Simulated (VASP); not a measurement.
# C in VASP: further runs, part 2 of 2

VASP 6.6.1.

### 3 Molecular dynamics, PBE+D3(BJ)

Input file INCAR:

```
  ALGO = Normal
  EDIFF = 1E-5
  ENCUT = 520
  GGA = PE
  IBRION = 0
  ISIF = 2
  ISMEAR = -1
  ISYM = 0
  IVDW = 12
  LANGEVIN_GAMMA = 15
  LASPH = True
  LCHARG = False
  LREAL = Auto
  LWAVE = False
  MDALGO = 3
  NBANDS = 61
  NELM = 100
  NELMIN = 4
  NSW = 40
  POTIM = 2.0
  PREC = Accurate
  RANDOM_SEED = 43991 0 0
  SIGMA = 0.2327
  TEBEG = 2700.0
  TEEND = 2700.0
```

Input file KPOINTS:

```
Automatic mesh
0
Gamma
  1 1 1
  0.25 0.25 0.25
```

Input file POSCAR:

```
C
1.0
    5.9111080000      0.1283830000     -0.2596240000
    0.1283830000      5.8482670000     -0.1913210000
   -0.2596240000     -0.1913210000      6.0554800000
C
22
Direct
    0.8388520141      0.4143970999      0.1372360652
    0.9740767971      0.7281906243      0.3763423365
    0.1994902424      0.8270895027      0.8827019974
    0.5046968916      0.2258389334      0.9856548550
    0.6262121885      0.0855517190      0.1334437819
    0.0611338985      0.2162352917      0.0522308783
    0.2181947061      0.3024055805      0.4440174324
    0.3969553280      0.7074422577      0.5042544488
    0.9504490935      0.5173593446      0.2923457721
    0.1219283272      0.0570612445      0.1853010505
    0.3986159066      0.4110556072      0.8749810700
    0.9076936316      0.9163048344      0.7407207419
    0.7975768000      0.8209120338      0.9313942123
    0.3255655507      0.4539208034      0.4252992313
    0.0976259574      0.1105595510      0.4675521587
    0.7717163461      0.6157932039      0.9467698063
    0.8922528851      0.1456357456      0.7279434114
    0.1697384782      0.8865409938      0.3470416378
    0.4635970666      0.7871698265      0.7895875069
    0.8041595195      0.8643764829      0.5325801881
    0.6721236528      0.9719396759      0.3239930950
    0.3337475608      0.6219322828      0.9096511538
```

Potentials or basis: VASP PAW PBE potentials, release 64 (C).

The run is started by

```bash
> cat potpaw_PBE.64/C/POTCAR > POTCAR
> mpirun -np 1 vasp_std > vasp.out
```

OUTCAR:

```text
EDIFF = 1E-5
   ENCUT = 520
   GGA = PE
   IBRION = 0
   ISIF = 2
   ISMEAR = -1
   ISYM = 0
   IVDW = 12
   LASPH = True
   LREAL = Auto
   NELM = 100
   NELMIN = 4
   NSW = 40
   POTIM = 2.0
   PREC = Accurate
   TEBEG = 2700.0
 IVDW          = 12

 ion  position               nearest neighbor table
   1  0.839  0.414  0.137-   9 1.24  16 1.71   6 1.80
   2  0.974  0.728  0.376-   9 1.31  18 1.54  20 1.59
   3  0.199  0.827  0.883-  22 1.42  19 1.71  12 1.93
   4  0.505  0.226  0.986-   5 1.39  11 1.41
   5  0.626  0.086  0.133-  21 1.37   4 1.39
   6  0.061  0.216  0.052-  10 1.29   1 1.80
   7  0.218  0.302  0.444-  14 1.13  15 1.38
   8  0.397  0.707  0.504-  14 1.59  19 1.78  18 1.90
   9  0.950  0.517  0.292-   1 1.24   2 1.31
  10  0.122  0.057  0.185-   6 1.29  18 1.45  15 1.74
  11  0.399  0.411  0.875-  22 1.29   4 1.41
  12  0.908  0.916  0.741-  17 1.35  20 1.38  13 1.52   3 1.93
  13  0.798  0.821  0.931-  16 1.23  12 1.52
  14  0.326  0.454  0.425-   7 1.13   8 1.59
  15  0.098  0.111  0.468-   7 1.38  18 1.52  10 1.74  17 2.07
  16  0.772  0.616  0.947-  13 1.23   1 1.71
  17  0.892  0.146  0.728-  12 1.35  20 2.03  15 2.07
  18  0.170  0.887  0.347-  10 1.45  15 1.52   2 1.54   8 1.90
  19  0.464  0.787  0.790-  22 1.52   3 1.71   8 1.78
  20  0.804  0.864  0.533-  12 1.38  21 1.58   2 1.59  17 2.03
  21  0.672  0.972  0.324-   5 1.37  20 1.58
  22  0.334  0.622  0.910-  11 1.29   3 1.42  19 1.52

IMPORTANT INFORMATION: All symmetrisations will be switched off!
NOSYMM: (Re-)initialisation of all symmetry stuff for point group C_1.

----------------------------------------------------------------------------------------

                                     Primitive cell

  volume of cell :     208.6387

  direct lattice vectors                    reciprocal lattice vectors
     5.911108000  0.128383000 -0.259624000     0.169563242 -0.003488083  0.007159687
     0.128383000  5.848267000 -0.191321000    -0.003488083  0.171239496  0.005260710
    -0.259624000 -0.191321000  6.055480000     0.007159687  0.005260710  0.165612852

  length of vectors
     5.918199439  5.852803843  6.064061871     0.169750172  0.171355790  0.165850996

  position of ions in fractional coordinates (direct lattice)
     0.838852014  0.414397100  0.137236065
[... 121 lines left out ...]
   AEXX    =    0.0000 exact exchange contribution
   IVDW    =    12    specifies the selected vdW correction
   LEPSILON=     F    determine dielectric tensor
   LRPA    =     F    only Hartree local field effects (RPA)
 molecular dynamics for ions
 non-spin polarized calculation
  energy-cutoff  :      520.00
  volume of cell :      208.64
 maximum number of plane-waves:      5622
 NGX is ok and might be reduce to    48
   NGX = 21   NGY = 21   NGZ = 23

--------------------------------------- Ionic step        1  -------------------------------------------

 number of electron      88.0000001 magnetization

 Free energy of the ion-electron system (eV)
  ---------------------------------------------------
  ext. energy  EPLUGINS =         0.00000000
  ---------------------------------------------------
  free energy    TOTEN  =      -155.45454351 eV

  energy without entropy =     -154.34730856  energy(sigma->0) =     -154.90092603

------------------------ aborting loop because EDIFF is reached ----------------------------------------

 Edisp (eV)   -3.40738

 E8    (eV) :    -0.9806
[... 191 lines left out ...]
  ENERGY OF THE ELECTRON-ION-THERMOSTAT SYSTEM (eV)
  ---------------------------------------------------
% ion-electron   TOTEN  =      -162.189724  see above
  kinetic energy EKIN   =        10.033987
  kin. lattice  EKIN_LAT=         0.000000  (temperature 3528.45 K)
  nose potential ES     =         0.000000
  nose kinetic   EPS    =         0.000000
  ---------------------------------------------------
  total energy   ETOTAL =      -152.155737 eV

[... ionic steps 4 to 37 ...]

--------------------------------------- Ionic step       38  -------------------------------------------

 number of electron      88.0000000 magnetization

------------------------ aborting loop because EDIFF is reached ----------------------------------------
[... 135 lines left out ...]
--------------------------------------- Ionic step       40  -------------------------------------------

 number of electron      88.0000001 magnetization

 Free energy of the ion-electron system (eV)
  ---------------------------------------------------
  ext. energy  EPLUGINS =         0.00000000
  ---------------------------------------------------
  free energy    TOTEN  =      -169.19023527 eV

  energy without entropy =     -168.23212792  energy(sigma->0) =     -168.71118160

 E-fermi :   3.9153     XC(G=0): -10.1796

 val. band max:        3.8088931516   @ k =   0.2500   0.2500   0.2500
 cond. band min:       4.0861024596   @ k =   0.2500   0.2500   0.2500
 fundamental gap:      0.2772093080
 Fermi energy:         3.9153009536

 k-point     1 :       0.2500    0.2500    0.2500
  band No.  band energies     occupation
      1     -15.8236      2.00000
      2     -14.3416      2.00000
      3     -13.2985      2.00000
      4     -12.8895      2.00000
      5     -12.3932      2.00000
      6     -11.6726      2.00000
[... 48 lines left out ...]
     55       8.1736      0.00000
     56       8.6079      0.00000
 [bands above 56 left out]

------------------------ aborting loop because EDIFF is reached ----------------------------------------

 Edisp (eV)   -3.30397

 E8    (eV) :    -0.9527
[... 51 lines left out ...]
  ENERGY OF THE ELECTRON-ION-THERMOSTAT SYSTEM (eV)
  ---------------------------------------------------
% ion-electron   TOTEN  =      -172.494209  see above
  kinetic energy EKIN   =        13.850879
  kin. lattice  EKIN_LAT=         0.000000  (temperature 4870.66 K)
  nose potential ES     =         0.000000
  nose kinetic   EPS    =         0.000000
  ---------------------------------------------------
  total energy   ETOTAL =      -158.643329 eV
```

CONTCAR:

```text
C
   1.00000000000000
     5.9111079999999996    0.1283830000000000   -0.2596240000000000
     0.1283830000000000    5.8482669999999999   -0.1913210000000000
    -0.2596240000000000   -0.1913210000000000    6.0554800000000002
  C
    22
Direct
     0.9637095183926192    0.3578059962568924    0.0968852899164963
     1.0573070640253515    0.7065859146062484    0.3679854288650917
     0.3078043354013701    0.7313653262663674    1.0335326663514983
     0.4641846163105672    0.1653909087949040    1.1682599154786348
     0.6099439030650592    0.0355248254850445    0.2633122883354353
     0.0837930159535722    0.0944566202414513    0.0448230870451038
[... 14 lines left out ...]
     0.6550381677333562    0.8276999651232966    0.3284339912672166
     0.3008659520429934    0.5110659344617596    0.9163630327000782

 -0.75912613E-02 -0.34291714E-01  0.11791750E-01
  0.92922275E-02 -0.93818025E-02 -0.21652250E-01
  0.72048843E-02  0.42206919E-02  0.15040644E-01
  0.31843093E-01  0.37034158E-02 -0.14171599E-01
 -0.11029589E-01 -0.43871364E-01  0.48331349E-01
 -0.10253726E-01  0.12171379E-01 -0.15543113E-01
[... 14 lines left out ...]
 -0.73529724E-02  0.27432703E-01  0.27392061E-01
 -0.26923325E-01 -0.20642902E-01  0.14657364E-01

           1
   2.00000000000000
  0.10000000E+01  0.00000000E+00  0.00000000E+00  0.00000000E+00
  0.96154320E+00  0.34623883E+00  0.10032152E+00
  0.60213707E-01  0.70308021E+00  0.36084800E+00
  0.31043363E+00  0.73291881E+00  0.38662091E-01
  0.47475469E+00  0.16628800E+00  0.16406086E+00
  0.60720161E+00  0.21085264E-01  0.27870135E+00
  0.80008229E-01  0.98533058E-01  0.39656042E-01
[... 58 lines left out ...]
  0.00000000E+00  0.00000000E+00  0.00000000E+00
  0.00000000E+00  0.00000000E+00  0.00000000E+00
```

Run time: 7.4 min. Hardware: 1 thread of Intel Xeon 6975P-C (Granite Rapids), shared host; peak memory 0.35 GiB.

Results:

| Item | Value |
| --- | --- |
| Dispersion energy per atom | -0.150 eV |

The path:
| step | potential energy change (eV) | largest force (eV/Å) | pressure (GPa) | volume (Å³) | temperature (K) |
| --- | --- | --- | --- | --- | --- |
| 1 | 0.0000 | 18.0844 | -0.21 | 208.64 | 2636 |
| 2 | -1.8091 | 10.2936 | -7.07 | 208.64 | 3165 |
| 3 | -3.3278 | 8.0172 | -12.00 | 208.64 | 3528 |
| 4 | -3.7044 | 7.3344 | -12.61 | 208.64 | 3602 |
| 5 | -2.8244 | 11.9763 | -9.19 | 208.64 | 3479 |
| 6 | -2.2327 | 15.2458 | -6.55 | 208.64 | 3425 |
| 7 | -4.1332 | 11.0297 | -9.09 | 208.64 | 3990 |
| 8 | -6.9323 | 9.4191 | -13.47 | 208.64 | 4550 |
| 9 | -8.5558 | 6.1726 | -14.64 | 208.64 | 4822 |
| 10 | -8.5860 | 8.3448 | -11.64 | 208.64 | 4679 |
| 11 | -7.1668 | 12.1894 | -5.83 | 208.64 | 3772 |
| 12 | -6.9274 | 17.4501 | -3.52 | 208.64 | 3451 |
| 13 | -9.0375 | 12.0088 | -6.84 | 208.64 | 3938 |
| 14 | -10.4107 | 9.1663 | -10.02 | 208.64 | 4290 |
| 15 | -11.0731 | 11.7118 | -10.98 | 208.64 | 4434 |
| 16 | -11.6656 | 10.0472 | -11.19 | 208.64 | 4531 |
| 17 | -11.7523 | 18.6491 | -10.46 | 208.64 | 4468 |
| 18 | -12.1953 | 14.5401 | -11.05 | 208.64 | 4310 |
| 19 | -12.1115 | 6.8810 | -10.89 | 208.64 | 4095 |
| 20 | -10.4085 | 14.9921 | -8.49 | 208.64 | 3623 |
| 21 | -9.4368 | 15.5075 | -7.75 | 208.64 | 3381 |
| 22 | -9.7003 | 9.3421 | -9.50 | 208.64 | 3232 |
| 23 | -9.4404 | 7.7325 | -10.50 | 208.64 | 2921 |
| 24 | -8.9147 | 10.0381 | -10.61 | 208.64 | 2860 |
| 25 | -8.3440 | 13.6223 | -9.99 | 208.64 | 2834 |
| 26 | -8.7359 | 16.3250 | -10.02 | 208.64 | 2877 |
| 27 | -9.9376 | 12.4623 | -10.52 | 208.64 | 3139 |
| 28 | -10.9602 | 8.4749 | -10.40 | 208.64 | 3628 |
| 29 | -11.1238 | 7.3461 | -9.03 | 208.64 | 4126 |
| 30 | -10.7376 | 10.4101 | -6.55 | 208.64 | 4046 |
| 31 | -10.9888 | 10.5448 | -6.54 | 208.64 | 3803 |
| 32 | -10.8928 | 8.3314 | -6.92 | 208.64 | 3642 |
| 33 | -10.5105 | 10.4905 | -7.98 | 208.64 | 3526 |
| 34 | -10.7192 | 7.0633 | -10.31 | 208.64 | 3536 |
| 35 | -10.9649 | 6.9728 | -12.14 | 208.64 | 3622 |
| 36 | -10.8816 | 6.7458 | -13.12 | 208.64 | 3589 |
| 37 | -11.1497 | 7.7452 | -13.82 | 208.64 | 3772 |
| 38 | -11.9877 | 8.6022 | -13.73 | 208.64 | 4322 |
| 39 | -12.9760 | 9.5708 | -11.83 | 208.64 | 4742 |
| 40 | -13.6323 | 9.9466 | -8.04 | 208.64 | 4871 |

Caveat: the k points lie up to 1.08 Å⁻¹ apart, too coarse for converged energies, forces and pressures.
